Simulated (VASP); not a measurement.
# Ni5C2 in VASP: further runs, part 2 of 2

VASP 6.6.1. Earlier steps stand in the parts before.

### 3 Single point, optB86b-vdW, collinear spin, ferromagnetic start

The input, INCAR:

```
  AGGAC = 0.0
  ALGO = Normal
  EDIFF = 1E-6
  ENCUT = 520
  GGA = MK
  ISIF = 2
  ISMEAR = -1
  ISPIN = 2
  LASPH = T
  LCHARG = T
  LELF = T
  LMAXMIX = 4
  LORBIT = 11
  LREAL = F
  LUSE_VDW = T
  LVACPOTAV = T
  LVHAR = T
  LWAVE = F
  MAGMOM = 1 1 1 1 1 0 0
  NBANDS = 42
  NELM = 150
  PARAM1 = 0.1234
  PARAM2 = 1.0
  PREC = Accurate
  SIGMA = 0.05
```

The input, KPOINTS:

```
k-points
0
Gamma
  12 12 1
```

The input, POSCAR:

```
Ni5C2
1.0
    2.4920000000      0.0000000000      0.0000000000
   -1.2460000000      2.1581353062      0.0000000000
    0.0000000000      0.0000000000     24.3360000000
Ni C
5 2
Direct
    0.0000000000      0.0000000000      0.2670940171
    0.3333333333      0.6666666667      0.3506738988
    0.6666666667      0.3333333333      0.4342537804
    0.0000000000      0.0000000000      0.5178336621
    0.3333333333      0.6666666667      0.6014135437
    0.3333333333      0.6666666667      0.7329059829
    0.6666666667      0.3333333333      0.7329059829
```

Potentials or basis: VASP PAW PBE potentials, release 64 (Ni, C).

Run with:

```
cat potpaw_PBE.64/Ni/POTCAR potpaw_PBE.64/C/POTCAR > POTCAR
mpirun -np 1 vasp_std > vasp.out
```

OUTCAR:

```text
EDIFF = 1E-6
   ENCUT = 520
   GGA = MK
   ISIF = 2
   ISMEAR = -1
   ISPIN = 2
   LASPH = T
   LORBIT = 11
   LREAL = F
   NELM = 150
   PREC = Accurate

 ion  position               nearest neighbor table
   1  0.000  0.000  0.267-   2 2.49   2 2.49   2 2.49
   2  0.333  0.667  0.351-   3 2.49   3 2.49   3 2.49   1 2.49   1 2.49   1 2.49
   3  0.667  0.333  0.434-   2 2.49   2 2.49   2 2.49   4 2.49   4 2.49   4 2.49
   4  0.000  0.000  0.518-   5 2.49   5 2.49   5 2.49   3 2.49   3 2.49   3 2.49
   5  0.333  0.667  0.601-   4 2.49   4 2.49   4 2.49
   6  0.333  0.667  0.733-   7 1.44   7 1.44   7 1.44
   7  0.667  0.333  0.733-   6 1.44   6 1.44   6 1.44

  LATTYP: Found a hexagonal cell.
 ALAT       =     2.4920000000
 C/A-ratio  =     9.7656500803

  Lattice vectors:

 A1 = (   2.4920000000,   0.0000000000,   0.0000000000)
 A2 = (  -1.2460000000,   2.1581353062,   0.0000000000)
 A3 = (   0.0000000000,   0.0000000000,  24.3360000000)

Analysis of symmetry for initial positions (statically):
=====================================================================
 Subroutine PRICEL returns:
 Original cell was already a primitive cell.

 Routine SETGRP: Setting up the symmetry group for a
 hexagonal supercell.

 Subroutine GETGRP returns: Found  6 space group operations
 (whereof  6 operations were pure point group operations)
 out of a pool of 24 trial point group operations.

The static configuration has the point symmetry C_3v.

Analysis of symmetry for dynamics (positions and initial velocities):
=====================================================================
 Subroutine PRICEL returns:
 Original cell was already a primitive cell.

 Routine SETGRP: Setting up the symmetry group for a
 hexagonal supercell.

[... 183 lines left out ...]
  band No.  band energies     occupation
      1     -16.9547      1.00000
      2      -6.3290      1.00000
      3      -5.5316      1.00000
      4      -5.1771      1.00000
      5      -4.0026      1.00000
      6      -2.8456      1.00000
[... 825 lines left out ...]
     40      10.3403      0.00000
     41      11.5406      0.00000
 Fermi energy:         2.2981496388

 spin component 2

 k-point     1 :       0.0000    0.0000    0.0000
  band No.  band energies     occupation
      1     -16.9519      1.00000
      2      -6.3470      1.00000
      3      -5.5404      1.00000
      4      -5.1810      1.00000
      5      -3.9829      1.00000
      6      -2.6797      1.00000
[... 825 lines left out ...]
     40      10.5272      0.00000
     41      11.6991      0.00000
 [bands above 41 left out]

------------------------ aborting loop because EDIFF is reached ----------------------------------------

  FORCE on cell =-STRESS in cart. coord.  units (eV):
  Direction    XX          YY          ZZ          XY          YZ          ZX
  --------------------------------------------------------------------------------------
  -------------------------------------------------------------------------------------
  Total       -4.7136233     -4.7136233     -2.3266071      0.0000000      0.0000000      0.0000000
  in kB      -57.7018250    -57.7018250    -28.4811637      0.0000000      0.0000000      0.0000000
  external PRESSURE =     -47.9616046 kB  Pullay stress =       0.0000000 kB

 VOLUME and BASIS-vectors are now :
 -----------------------------------------------------------------------------
  energy-cutoff  :      520.00
  volume of cell :      130.88
      direct lattice vectors                 reciprocal lattice vectors
     2.492000000  0.000000000  0.000000000     0.401284109  0.231681488  0.000000000
    -1.246000000  2.158135306  0.000000000     0.000000000  0.463362977  0.000000000
     0.000000000  0.000000000 24.336000000     0.000000000  0.000000000  0.041091387

 POSITION                                       TOTAL-FORCE (eV/Angst)
 -----------------------------------------------------------------------------------
      0.00000      0.00000      6.50000         0.000000      0.000000      0.324882
     -0.00000      1.43876      8.53400        -0.000000      0.000000     -0.112181
      1.24600      0.71938     10.56800         0.000000      0.000000      0.006459
      0.00000      0.00000     12.60200         0.000000     -0.000000      0.104522
     -0.00000      1.43876     14.63600         0.000000     -0.000000     -0.289240
     -0.00000      1.43876     17.83600        -0.000000      0.000000     -0.041154
      1.24600      0.71938     17.83600         0.000000      0.000000      0.006710
 -----------------------------------------------------------------------------------
    total drift:                                0.000002     -0.000001      0.002329

  FREE ENERGIE OF THE ION-ELECTRON SYSTEM (eV)
  ---------------------------------------------------
  free  energy   TOTEN  =       -29.1723099972 eV

  energy  without entropy=      -29.0922837068  energy(sigma->0) =      -29.13229685

Total vdW correction in eV:     10.6432509

 total charge

# of ion       s       p       d       tot
------------------------------------------
    1        0.488   0.374   8.315   9.177
    2        0.493   0.488   8.325   9.306
    3        0.499   0.491   8.322   9.313
    4        0.493   0.488   8.325   9.305
    5        0.489   0.377   8.322   9.188
    6        0.854   1.755   0.000   2.609
    7        0.854   1.753   0.000   2.607
--------------------------------------------------
tot          4.170   5.726  41.608  51.504

 magnetization (x)

# of ion       s       p       d       tot
------------------------------------------
    1       -0.004  -0.022   0.699   0.673
    2       -0.007  -0.024   0.722   0.690
    3       -0.005  -0.023   0.693   0.665
    4       -0.007  -0.024   0.722   0.691
    5       -0.004  -0.022   0.689   0.663
    6       -0.000  -0.002   0.000  -0.002
    7        0.000   0.005   0.000   0.005
--------------------------------------------------
tot         -0.028  -0.112   3.525   3.385
```

OSZICAR:

```text
N       E                     dE             d eps       ncg     rms          rms(c)
DAV:   1     0.475558426998E+03    0.47556E+03   -0.25757E+04  3192   0.159E+03
DAV:   2     0.182878715499E+02   -0.45727E+03   -0.42425E+03  3268   0.350E+02
DAV:   3    -0.336566013339E+02   -0.51944E+02   -0.48437E+02  3792   0.141E+02
[... 37 lines left out ...]
DAV:  41    -0.291723021662E+02   -0.51691E-05   -0.10136E-06  2486   0.625E-03    0.393E-03
DAV:  42    -0.291723042417E+02   -0.20754E-05   -0.35765E-07  2242   0.527E-03    0.226E-03
DAV:  43    -0.291723054988E+02   -0.12572E-05   -0.16880E-07  2104   0.225E-03    0.224E-03
DAV:  44    -0.291723078870E+02   -0.23882E-05   -0.29425E-07  2190   0.238E-03    0.266E-03
DAV:  45    -0.291723090642E+02   -0.11772E-05   -0.13691E-07  2212   0.211E-03    0.186E-03
DAV:  46    -0.291723099972E+02   -0.93300E-06   -0.89945E-08  2134   0.122E-03
   1 F= -.29172310E+02 E0= -.29132297E+02  d E =-.800263E-01  mag=     3.3302
```

Run time: 11 min. Hardware: 1 thread of Intel Xeon 6975P-C (Granite Rapids), shared host; peak memory 0.8 GiB.

What came out:

```yaml
Free_energy: -29.1723 eV
Largest_force: 0.325 eV/Å
Band_gap_on_the_k_mesh: none (metal or under the smearing width)
Net_moment: 3.33 μB per cell
Site_moments: Ni +0.67, +0.69, +0.66; C -0.00, +0.01 μB
Valence_electrons_inside_the_program's_atomic_spheres: Ni 9.18, 9.31, 9.30, 9.19; C 2.61
```

Forces in eV/Å, atoms in the order of the input:
```
Ni   0.000  0.000  0.325
Ni   0.000  0.000 -0.112
Ni   0.000  0.000  0.006
Ni   0.000  0.000  0.105
Ni   0.000  0.000 -0.289
C    0.000  0.000 -0.041
C    0.000  0.000  0.007
```

Levels at points of the mesh, in eV from the Fermi level:
Spin up:
```tsv
k point	band 27	band 28	band 29	band 30	band 31	band 32	band 33	band 34	band 35	band 36
(0.00, 0.00, 0.00)	-1.23	-0.99	-0.99	-0.70	-0.70	-0.61	-0.61	-0.32	0.37	3.39
(0.50, 0.00, 0.00)	-0.52	-0.38	-0.37	0.47	1.34	1.77	2.31	2.61	2.65	5.90
```
Spin down:
| k point | band 24 | band 25 | band 26 | band 27 | band 28 | band 29 |
| --- | --- | --- | --- | --- | --- | --- |
| (0.00, 0.00, 0.00) | -0.66 | -0.66 | -0.56 | -0.56 | -0.32 | -0.32 |
| (0.50, 0.00, 0.00) | 0.17 | 0.22 | 0.22 | 0.30 | 0.42 | 0.43 |

Caveat: the PAW data sets were made with another functional, which shifts forces and pressure a little.

### 4 Single point, rev-vdW-DF2, collinear spin, ferromagnetic start

Changes to INCAR since step 3:

```diff
@@ -22,4 +22,5 @@
   PARAM1 = 0.1234
-  PARAM2 = 1.0
+  PARAM2 = 0.711357
   PREC = Accurate
   SIGMA = 0.05
+  ZAB_VDW = -1.8867
```

KPOINTS is that of step 3.

POSCAR is that of step 3.

Run with:

```
cat potpaw_PBE.64/Ni/POTCAR potpaw_PBE.64/C/POTCAR > POTCAR
mpirun -np 1 vasp_std > vasp.out
```

It took 11 min on 1 thread of Intel Xeon 6975P-C (Granite Rapids), shared host; peak memory 0.8 GiB.

The run converged. Its results:

| Item | Value |
| --- | --- |
| Free energy | -30.8321 eV |
| Largest force | 0.304 eV/Å |
| Band gap on the k mesh | none (metal or under the smearing width) |
| Net moment | 3.31 μB per cell |
| Site moments | Ni +0.67, +0.69, +0.66; C -0.00, +0.01 μB |
| Valence electrons inside the program's atomic spheres | Ni 9.18, 9.31, 9.19; C 2.61 |

Forces in eV/Å, atoms in the order of the input:
```
Ni   0.000  0.000  0.304
Ni   0.000  0.000 -0.109
Ni   0.000  0.000  0.006
Ni   0.000  0.000  0.102
Ni   0.000  0.000 -0.278
C    0.000  0.000 -0.038
C    0.000  0.000  0.012
```

Levels at points of the mesh, in eV from the Fermi level:
Spin up:
```tsv
k point	band 26	band 27	band 28	band 29	band 30	band 31	band 32	band 33	band 34	band 35
(0.00, 0.00, 0.00)	-1.23	-1.23	-0.99	-0.99	-0.69	-0.69	-0.60	-0.60	-0.32	0.37
(0.50, 0.00, 0.00)	-0.57	-0.52	-0.37	-0.37	0.48	1.35	1.78	2.32	2.62	2.65
```
Spin down:
```
           k point  band 24  band 25  band 26  band 27  band 28  band 29
(0.00, 0.00, 0.00)    -0.66    -0.66    -0.56    -0.56    -0.32    -0.32
(0.50, 0.00, 0.00)     0.16     0.21     0.22     0.30     0.42     0.43
```

Caveat: the PAW data sets were made with another functional, which shifts forces and pressure a little.

### 5 Summary

```tsv
level	gap on the mesh (eV)	moment (μB)	largest force (eV/Å)
optB88-vdW	none	3.26	0.20
optB86b-vdW	none	3.33	0.32
rev-vdW-DF2	none	3.31	0.30
```

Alike in all rows: task single point; potentials or basis VASP PAW PBE potentials, release 64 (Ni, C); spin collinear, ferromagnetic start; cell as given; k mesh 12 × 12 × 1; cutoff (eV) 520; smearing fermi-dirac 0.05 eV.

Every run on the cell as given and a fine mesh finds a metal.

Caveats: the PAW data sets were made with another functional, which shifts forces and pressure a little.

Total energies depend on the potentials used, so only differences within one code and one set of settings carry meaning.
